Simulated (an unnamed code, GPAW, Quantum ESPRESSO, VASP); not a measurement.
# Code comparison for BaSn (Cmcm, 4 atoms in the cell)

Self-consistent single point, at a second geometry (lattice scaled by 0.98). First geometry:

```yaml
crystal:
  lattice:
    - [2.68307, -6.36291, 0.00000]
    - [2.68307, 6.36291, 0.00000]
    - [0.00000, 0.00000, 4.71514]
  atoms:
    - { symbol: Ba, position: [0.13558, 0.86442, 0.25000] }
    - { symbol: Ba, position: [0.86442, 0.13558, 0.75000] }
    - { symbol: Sn, position: [0.42794, 0.57206, 0.25000] }
    - { symbol: Sn, position: [0.57206, 0.42794, 0.75000] }
```

Shared settings, as the unnamed code writes them: kpoints.mp_grid.grid = 5 5 5; scf.occupations.method = fermi_dirac; scf.occupations.width = 0.05 eV. Potentials and cutoffs stand in the table.

```json
[
 {"code": "GPAW", "model": "PBEsol, GPAW PAW datasets PBEsol (made by gpaw-setup)", "ΔF from the first geometry (meV/atom)": "-7.8", "pressure (GPa)": "0.38", "largest force (eV/Å)": "0.077", "cutoff": "550 eV"},
 {"code": "unnamed code", "model": "PBEsol, PAW files made with PBE", "ΔF from the first geometry (meV/atom)": "-9.6", "pressure (GPa)": "0.30", "largest force (eV/Å)": "0.094", "cutoff": "default"},
 {"code": "VASP", "model": "PBEsol, VASP's PBE PAW potentials (set 64)", "ΔF from the first geometry (meV/atom)": "-5.9", "pressure (GPa)": "0.42", "largest force (eV/Å)": "0.092", "cutoff": "300 eV"},
 {"code": "Quantum ESPRESSO", "model": "PBEsol, GBRV 1.5 ultrasoft (PBESOL) pseudopotentials", "ΔF from the first geometry (meV/atom)": "-8.6", "pressure (GPa)": "0.32", "largest force (eV/Å)": "0.090", "cutoff": "40 Ry"}
]
```

Size of the force on each atom (eV/Å): Sizes of forces hide their directions.

```tsv
code	Ba1	Ba2	Sn3	Sn4
GPAW	0.046	0.046	0.077	0.077
unnamed code	0.021	0.021	0.094	0.094
VASP	0.058	0.058	0.092	0.092
Quantum ESPRESSO	0.031	0.031	0.090	0.090
```

The spread over the programs that give each value: ΔF from the first geometry within 3.7 meV/atom; pressure within 0.12 GPa; largest force within 0.017 eV/Å.

The unnamed code's pressure is given at a fixed set of plane waves, as the other plane-wave codes print theirs.

VASP's run is marked for a possible Pulay error in its stress at this cutoff; no cutoff test was made.

The starting cell comes from a database of computed structures (which also holds hypothetical and non-ambient phases and stackings), without a prior relaxation at this level. For this run, on top of that: lattice scaled by 0.98.

Left out of this page: CP2K, Elk, FLEUR and SIESTA (not drawn, or without a comparable value).

Keys are those of the unnamed code.
